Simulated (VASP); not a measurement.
## NaPt2I: single point with PBE

NaPt2I:

```
Na Pt I
1.0
     3.93844   -1.69769    0.00000
     3.93844    1.69769    0.00000
    -3.80523    0.00000    6.47307
Na Pt I
1 2 1
Direct
  0.00000 0.00000 0.50000
  0.56904 0.56904 0.22804
  0.43096 0.43096 0.77196
  0.00000 0.00000 0.00000
```

The cell was built by a generator and needn't be a form met in nature.

```yaml
Program: VASP 6.6.1
Task: single point
Functional: PBE
Potentials_or_basis: VASP PAW PBE potentials, release 64 (Na_pv, Pt, I)
Cutoff: 520 eV
k_mesh: 9 × 9 × 4
Occupations: fermi-dirac, width 0.05 eV
Spin: no spin polarisation
Further_INCAR_settings: ALGO = Normal; EDIFF = 1e-07; NBANDS = 25
```

```yaml
Pressure: 37.0 GPa
Largest_force: 7.873 eV/Å
Band_gap_on_the_k_mesh: none (metal or under the smearing width)
```

Forces on the atoms (eV/Å):
```
Na   0.000  0.000  0.000
Pt  -1.233  0.000  7.776
Pt   1.233  0.000 -7.776
I    0.000  0.000  0.000
```

Stress tensor (GPa, compression positive):
```
  7.08   0.00 -11.54
  0.00  59.23   0.00
-11.54   0.00  44.64
```

Levels at points of the mesh, in eV from the Fermi level:
```
           k point  band 15  band 16  band 17  band 18  band 19  band 20
(0.00, 0.00, 0.00)    -2.65    -1.97    -0.91     2.97     3.80     3.83
(0.00, 0.00, 0.50)    -2.58    -1.07     0.25     0.66     2.62     4.02
```

Wall time 2.3 min on 1 thread of Intel(R) Xeon(R) Platinum 8488C (Sapphire Rapids), on a shared host, peak memory 0.37 GiB.

Caveat: the pressure on the cell as given is tens of GPa; forces of over 1 eV/Å show positions far from the minimum, so gaps and moduli don't describe the material at rest. Spin-orbit coupling is left out, which matters for the levels of I, Pt.
